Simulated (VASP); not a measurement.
# ZnBr2 (Fm-3m) in VASP: settings compared

The runs below take ZnBr2 through single point, relaxation of cell and atoms, with PBE, r2SCAN.

All numbers are computed with VASP 6.6.1; they aren't measurements. Logs are shortened: lines on timing, memory, paths and dates and some standing lists are left out, and cuts for length are marked.

## (1) Starting point

It takes space group Fm-3m (No. 225, cubic). Conventional cell: a = 6.759 Å, b = 6.759 Å, c = 6.759 Å, α = 90.00°, β = 90.00°, γ = 90.00°. Zn (site symmetry m-3m) is surrounded by 8 Br at 2.93 Å. Br (site symmetry -43m) has 4 Zn at 2.93 Å as nearest neighbours.

The cell was built by a generator and needn't be a form met in nature.

## (2) Single point, PBE

INCAR

```
  PREC = Accurate
  ENCUT = 520
  EDIFF = 1E-6
  ISMEAR = -1
  SIGMA = 0.02
  LREAL = False
  LASPH = True
  NELM = 100
  ALGO = Normal
  ISIF = 2
  LWAVE = False
  LCHARG = False
  GGA = PE
  NBANDS = 20
```

KPOINTS

```
Automatic mesh
0
Gamma
  8 8 8
```

POSCAR

```
ZnBr2
1.0
    0.0000000000      3.3796126001      3.3796126001
    3.3796126001      0.0000000000      3.3796126001
    3.3796126001      3.3796126001      0.0000000000
Zn Br
1 2
Direct
    0.0000000000      0.0000000000      0.0000000000
    0.2500000000      0.2500000000      0.2500000000
    0.7500000000      0.7500000000      0.7500000000
```

Potentials or basis: VASP PAW PBE potentials, release 64 (Zn, Br).

Run with:

```sh
cat potpaw_PBE.64/Zn/POTCAR potpaw_PBE.64/Br/POTCAR > POTCAR
mpirun -np 1 vasp_std > vasp.out
```

OUTCAR:

```text
PREC = Accurate
   ENCUT = 520
   EDIFF = 1E-6
   ISMEAR = -1
   LREAL = False
   LASPH = True
   NELM = 100
   ISIF = 2
   GGA = PE

 ion  position               nearest neighbor table
   1  0.000  0.000  0.000-
   2  0.250  0.250  0.250-
   3  0.750  0.750  0.750-

  LATTYP: Found a face centered cubic cell.
 ALAT       =     6.7592252002

  Lattice vectors:

 A1 = (   0.0000000000,   3.3796126001,   3.3796126001)
 A2 = (   3.3796126001,   0.0000000000,   3.3796126001)
 A3 = (   3.3796126001,   3.3796126001,   0.0000000000)

Analysis of symmetry for initial positions (statically):
=====================================================================
 Subroutine PRICEL returns:
 Original cell was already a primitive cell.

 Routine SETGRP: Setting up the symmetry group for a
 face centered cubic supercell.

 Subroutine GETGRP returns: Found 48 space group operations
 (whereof 48 operations were pure point group operations)
 out of a pool of 48 trial point group operations.

The static configuration has the point symmetry O_h .

Analysis of symmetry for dynamics (positions and initial velocities):
=====================================================================
 Subroutine PRICEL returns:
 Original cell was already a primitive cell.

 Routine SETGRP: Setting up the symmetry group for a
 face centered cubic supercell.

 Subroutine GETGRP returns: Found 48 space group operations
 (whereof 48 operations were pure point group operations)
 out of a pool of 48 trial point group operations.

The dynamic configuration has the point symmetry O_h .

 Subroutine INISYM returns: Found 48 space group operations
 (whereof 48 operations are pure point group operations),
 and found     1 'primitive' translations

----------------------------------------------------------------------------------------

                                     Primitive cell

  volume of cell :      77.2024

  direct lattice vectors                    reciprocal lattice vectors
     0.000000000  3.379612600  3.379612600    -0.147945951  0.147945951  0.147945951
     3.379612600  0.000000000  3.379612600     0.147945951 -0.147945951  0.147945951
     3.379612600  3.379612600  0.000000000     0.147945951  0.147945951 -0.147945951

  length of vectors
     4.779493975  4.779493975  4.779493975     0.256249904  0.256249904  0.256249904

  position of ions in fractional coordinates (direct lattice)
     0.000000000  0.000000000  0.000000000
     0.250000000  0.250000000  0.250000000
     0.750000000  0.750000000  0.750000000

  ion indices of the primitive-cell ions
   primitive index   ion index
                 1           1
                 2           2
                 3           3

----------------------------------------------------------------------------------------

 KPOINTS: Automatic mesh

Automatic generation of k-mesh.
 Grid dimensions read from file:
 generate k-points for:    8    8    8

 Generating k-lattice:

  Cartesian coordinates                     Fractional coordinates (reciprocal lattice)
    -0.018493244  0.018493244  0.018493244     0.125000000  0.000000000  0.000000000
     0.018493244 -0.018493244  0.018493244     0.000000000  0.125000000  0.000000000
     0.018493244  0.018493244 -0.018493244     0.000000000  0.000000000  0.125000000

  Length of vectors
     0.032031238  0.032031238  0.032031238

  Shift w.r.t. Gamma in fractional coordinates (k-lattice)
     0.000000000  0.000000000  0.000000000

 Subroutine IBZKPT returns following result:
 ===========================================

 Found     29 irreducible k-points:

 Following reciprocal coordinates:
            Coordinates               Weight
  0.000000  0.000000  0.000000      1.000000
  0.125000  0.000000  0.000000      8.000000
  0.250000  0.000000  0.000000      8.000000
  0.375000  0.000000  0.000000      8.000000
  0.500000  0.000000  0.000000      4.000000
  0.125000  0.125000  0.000000      6.000000
[... 16 lines left out ...]
  0.500000  0.250000  0.125000     48.000000
 -0.375000  0.250000  0.125000     24.000000
 [... further k-points ...]
   k-points           NKPTS =     29   k-points in BZ     NKDIM =     29   number of bands    NBANDS=     20
   number of dos      NEDOS =    301   number of ions     NIONS =      3
   total plane-waves  NPLWV =  46656
   dimension x,y,z NGX =    36 NGY =   36 NGZ =   36
   dimension x,y,z NGXF=    72 NGYF=   72 NGZF=   72
   ions per type =               1   2
   NGX,Y,Z   is equivalent  to a cutoff of  12.52, 12.52, 12.52 a.u.
   NGXF,Y,Z  is equivalent  to a cutoff of  25.04, 25.04, 25.04 a.u.
 SYSTEM =  unknown system
   PREC   = accura    normal or accurate (medium, high low for compatibility)
   ISTART =      0    job   : 0-new  1-cont  2-samecut
   ICHARG =      2    charge: 1-file 2-atom 10-const
   ISPIN  =      1    spin polarized calculation?
   LNONCOLLINEAR =      F non collinear calculations
   LSORBIT =      F    spin-orbit coupling
   LASPH  =      T    aspherical Exc in radial PAW
   ENCUT  =  520.0 eV  38.22 Ry    6.18 a.u.   8.89  8.89  8.89*2*pi/ulx,y,z
   NELM   =    100;   NELMIN=  2; NELMDL= -5     # of ELM steps
   EDIFF  = 0.1E-05   stopping-criterion for ELM
   LREAL  =      F    real-space projection
   EDIFFG = 0.1E-04   stopping-criterion for IOM
   NSW    =      0    number of steps for IOM
   IBRION =     -1    ionic relax: 0-MD 1-quasi-New 2-CG
   NFREE  =      0    steps in history (QN), initial steepest desc. (CG)
   ISIF   =      2    stress and relaxation
   ISYM   =      2    0-nonsym 1-usesym 2-fastsym
   POTIM  = 0.5000    time-step for ionic-motion
   TEBEG  =    0.0;   TEEND  =   0.0 temperature during run
   PSTRESS=    0.0 pullay stress
   NELECT =      26.0000    total number of electrons
   NUPDOWN=      -1.0000    fix difference up-down
   EMIN   =  10.00;   EMAX   =-10.00  energy-range for DOS
   EFERMI =   0.00;   METHOD = LEGACY
   ISMEAR =    -1;   SIGMA  =   0.02  broadening in eV -4-tet -1-fermi 0-gaus
   EFERMI_NEDOS =   21; number of points for ismear=-14 and -15
   IALGO  =     38    algorithm
   IMIX   =      4    mixing-type and parameters
     AMIX     =   0.40;   BMIX     =  1.00
     AMIX_MAG =   1.60;   BMIX_MAG =  1.00
  volume/ion in A,a.u.               =      25.73       173.66
  Fermi-wavevector in a.u.,A,eV,Ry     =   1.138996  2.152391 17.651013  1.297313
  Thomas-Fermi vector in A             =   2.275700
   LORBIT       =      0    0 simple, 1 ext, 2 COOP (PROOUT), +10 PAW based schemes
   GGA     = PE    functional components
   LHFCALC =     F    Hartree Fock is set to
   AEXX    =    0.0000 exact exchange contribution
   IVDW    =     0    specifies the selected vdW correction
   LEPSILON=     F    determine dielectric tensor
   LRPA    =     F    only Hartree local field effects (RPA)
 non-spin polarized calculation
  energy-cutoff  :      520.00
  volume of cell :       77.20
 maximum number of plane-waves:      2120
   NGX = 17   NGY = 17   NGZ = 17

 number of electron      26.0000002 magnetization

 Free energy of the ion-electron system (eV)
  ---------------------------------------------------
  ext. energy  EPLUGINS =         0.00000000
  ---------------------------------------------------
  free energy    TOTEN  =        -5.33007269 eV

  energy without entropy =       -5.32982673  energy(sigma->0) =       -5.32994971

 E-fermi :   1.3155     XC(G=0):  -8.9735

 val. band max:        1.2911523697   @ k =   0.5000   0.5000   0.0000
 cond. band min:       1.7893192158   @ k =   0.1250   0.1250   0.0000
 fundamental gap:      0.4981668461
 Fermi energy:         1.3155331109

 k-point     1 :       0.0000    0.0000    0.0000
  band No.  band energies     occupation
      1     -13.6866      2.00000
      2     -12.0496      2.00000
      3      -5.4362      2.00000
      4      -5.4362      2.00000
      5      -5.4362      2.00000
      6      -5.2645      2.00000
[... 12 lines left out ...]
     19       9.0085      0.00000
     20       9.4312      0.00000

 k-point     2 :       0.1250    0.0000    0.0000
  band No.  band energies     occupation
      1     -13.6242      2.00000
      2     -12.1141      2.00000
      3      -5.4267      2.00000
      4      -5.4267      2.00000
      5      -5.3968      2.00000
      6      -5.2655      2.00000
[... 12 lines left out ...]
     19       9.3122      0.00000
     20      10.0021      0.00000

 k-point     3 :       0.2500    0.0000    0.0000
  band No.  band energies     occupation
      1     -13.4468      2.00000
      2     -12.2946      2.00000
      3      -5.4052      2.00000
      4      -5.4052      2.00000
      5      -5.3119      2.00000
      6      -5.2661      2.00000
[... 12 lines left out ...]
     19      10.1005      0.00000
     20      11.0464      0.00000

 k-point     4 :       0.3750    0.0000    0.0000
  band No.  band energies     occupation
      1     -13.1823      2.00000
      2     -12.5598      2.00000
      3      -5.3868      2.00000
      4      -5.3868      2.00000
      5      -5.2629      2.00000
      6      -5.2629      2.00000
[... 12 lines left out ...]
     19      10.8341      0.00000
     20      10.8341      0.00000

 k-point     5 :       0.5000    0.0000    0.0000
  band No.  band energies     occupation
      1     -12.8888      2.00000
      2     -12.8528      2.00000
      3      -5.3806      2.00000
      4      -5.3806      2.00000
      5      -5.2600      2.00000
      6      -5.2600      2.00000
[... 12 lines left out ...]
     19      10.7641      0.00000
     20      10.7641      0.00000
[... 353 lines left out ...]
      6      -5.2512      2.00000
[... 12 lines left out ...]
     19      10.5305      0.00000
     20      11.0454      0.00000

 k-point    22 :       0.3750    0.2500    0.1250
  band No.  band energies     occupation
      1     -13.3199      2.00000
      2     -12.3974      2.00000
      3      -5.3804      2.00000
      4      -5.3786      2.00000
      5      -5.2818      2.00000
      6      -5.2750      2.00000
[... 12 lines left out ...]
     19      10.4877      0.00000
     20      11.5854      0.00000

 k-point    23 :       0.5000    0.2500    0.1250
  band No.  band energies     occupation
      1     -13.0985      2.00000
      2     -12.6011      2.00000
      3      -5.3597      2.00000
      4      -5.3565      2.00000
      5      -5.2792      2.00000
      6      -5.2584      2.00000
[... 12 lines left out ...]
     19      11.1743      0.00000
     20      11.9272      0.00000

 k-point    24 :      -0.3750    0.2500    0.1250
  band No.  band energies     occupation
      1     -12.8549      2.00000
      2     -12.8366      2.00000
      3      -5.3524      2.00000
      4      -5.3467      2.00000
      5      -5.2672      2.00000
      6      -5.2659      2.00000
[... 12 lines left out ...]
     19      11.3614      0.00000
     20      12.1135      0.00000

 [... further k-points ...]
[... 5 lines left out ...]
  --------------------------------------------------------------------------------------
  -------------------------------------------------------------------------------------
  Total        0.0297157      0.0297157      0.0297157      0.0000000      0.0000000      0.0000000
  in kB        0.6166893      0.6166893      0.6166893      0.0000000      0.0000000      0.0000000
  external PRESSURE =       0.6166893 kB  Pullay stress =       0.0000000 kB

 VOLUME and BASIS-vectors are now :
 -----------------------------------------------------------------------------
  energy-cutoff  :      520.00
  volume of cell :       77.20
      direct lattice vectors                 reciprocal lattice vectors
     0.000000000  3.379612600  3.379612600    -0.147945951  0.147945951  0.147945951
     3.379612600  0.000000000  3.379612600     0.147945951 -0.147945951  0.147945951
     3.379612600  3.379612600  0.000000000     0.147945951  0.147945951 -0.147945951

 POSITION                                       TOTAL-FORCE (eV/Angst)
 -----------------------------------------------------------------------------------
      0.00000      0.00000      0.00000        -0.000000     -0.000000      0.000000
      1.68981      1.68981      1.68981         0.000000      0.000000      0.000000
      5.06942      5.06942      5.06942        -0.000000     -0.000000     -0.000000
 -----------------------------------------------------------------------------------
    total drift:                               -0.000000      0.000000      0.000000

  FREE ENERGIE OF THE ION-ELECTRON SYSTEM (eV)
  ---------------------------------------------------
  free  energy   TOTEN  =        -5.3300726901 eV

  energy  without entropy=       -5.3298267289  energy(sigma->0) =       -5.32994971
```

Wall time 79 s (1 thread of AMD EPYC 7R43 (Zen 3), shared host); peak memory 0.18 GiB.

What came out:

- Free energy: -5.3301 eV
- Pressure: 0.1 GPa
- Band gap on the k mesh: none (metal or under the smearing width)

## (3) Relaxation of cell and atoms, PBE

This run uses another cell than the first one, of 17.01 Å³/atom, 0.661 times its volume.

INCAR

```
  PREC = Accurate
  ENCUT = 600
  EDIFF = 1E-6
  ISMEAR = -1
  SIGMA = 0.02
  LREAL = False
  LASPH = True
  NELM = 100
  ALGO = Normal
  ISIF = 3
  LWAVE = False
  LCHARG = False
  GGA = PE
  IBRION = 2
  NSW = 80
  EDIFFG = -0.005
```

KPOINTS is that of step 2.

POSCAR

```
ZnBr2
1.0
    0.0000000000      2.9437306676      2.9437306676
    2.9437306676      0.0000000000      2.9437306676
    2.9437306676      2.9437306676      0.0000000000
Zn Br
1 2
Direct
    0.0000000000      0.0000000000      0.0000000000
    0.2500000000      0.2500000000      0.2500000000
    0.7500000000      0.7500000000      0.7500000000
```

Potentials or basis: VASP PAW PBE potentials, release 64 (Zn, Br).

Run with:

```sh
cat potpaw_PBE.64/Zn/POTCAR potpaw_PBE.64/Br/POTCAR > POTCAR
mpirun -np 1 vasp_std > vasp.out
```

It took 6.3 min on 1 thread of AMD EPYC 7R43 (Zen 3), shared host; peak memory 0.19 GiB.

It converged, with:

| Property | Result |
| --- | --- |
| Free energy | -5.3264 eV |
| Relaxed volume | 25.70 Å³/atom |
| Relaxed cell | a = 4.778 Å, b = 4.778 Å, c = 4.778 Å, α = 60.00°, β = 60.00°, γ = 60.00° |
| Space group after relaxing (to 0.05 Å) | Fm-3m (No. 225) |
| Energy gained by relaxing | 846.9 meV/atom |
| Ionic steps | 20 |
| Pressure after relaxing | 0.0 GPa |
| Band gap on the k mesh | none (metal or under the smearing width) |

The path:
| step | energy change (eV) | largest force (eV/Å) | pressure (GPa) | volume (Å³) |
| --- | --- | --- | --- | --- |
| 1 | 0.0000 | 0.0000 | 45.64 | 51.02 |
| 2 | -2.1614 | 0.0000 | -5.24 | 95.80 |
| 3 | -2.5390 | 0.0000 | 0.59 | 76.16 |
| 4 | -2.5405 | 0.0000 | -0.23 | 77.67 |
| 5 | -2.5408 | 0.0000 | 0.10 | 77.06 |
| 6 | -2.5408 | 0.0000 | 0.08 | 77.06 |
| 7 | -2.5408 | 0.0000 | 0.08 | 77.06 |
| 8 | -2.5408 | 0.0000 | 0.08 | 77.06 |
| 9 | -2.5408 | 0.0000 | 0.08 | 77.06 |
| 10 | -2.5408 | 0.0000 | 0.08 | 77.06 |
| 11 | -2.5408 | 0.0000 | 0.08 | 77.06 |
| 12 | -2.5408 | 0.0000 | 0.08 | 77.06 |
| 13 | -2.5408 | 0.0000 | 0.08 | 77.06 |
| 14 | -2.5408 | 0.0000 | 0.08 | 77.06 |
| 15 | -2.5408 | 0.0000 | 0.08 | 77.06 |
| 16 | -2.5408 | 0.0000 | 0.07 | 77.07 |
| 17 | -2.5408 | 0.0000 | 0.07 | 77.07 |
| 18 | -2.5408 | 0.0000 | 0.06 | 77.07 |
| 19 | -2.5408 | 0.0000 | 0.05 | 77.09 |
| 20 | -2.5408 | 0.0000 | 0.03 | 77.11 |

Final structure:
```yaml
crystal:
  lattice:
    - [0.00000, 3.37832, 3.37832]
    - [3.37832, 0.00000, 3.37832]
    - [3.37832, 3.37832, 0.00000]
  atoms:
    - { symbol: Zn, position: [0.00000, 0.00000, 0.00000] }
    - { symbol: Br, position: [0.25000, 0.25000, 0.25000] }
    - { symbol: Br, position: [0.75000, 0.75000, 0.75000] }
```

Levels at points of the mesh, in eV from the Fermi level:
| k point | band 9 | band 10 | band 11 | band 12 | band 13 | band 14 | band 15 | band 16 | band 17 |
| --- | --- | --- | --- | --- | --- | --- | --- | --- | --- |
| (0.00, 0.00, 0.00) | -2.66 | -2.66 | -1.12 | -1.12 | -1.12 | -0.46 | 4.17 | 4.17 | 4.17 |
| (0.50, 0.00, 0.00) | -2.70 | -2.58 | -2.58 | -2.00 | -2.00 | 2.30 | 6.31 | 6.31 | 6.96 |
| (0.50, 0.50, 0.00) | -3.94 | -3.94 | -0.34 | -0.34 | -0.02 | 0.99 | 4.86 | 7.75 | 7.85 |

Caveat: the volume moved by over 15 % at a fixed basis, so the end points are rough.

(Continued in part 2 of 2.)
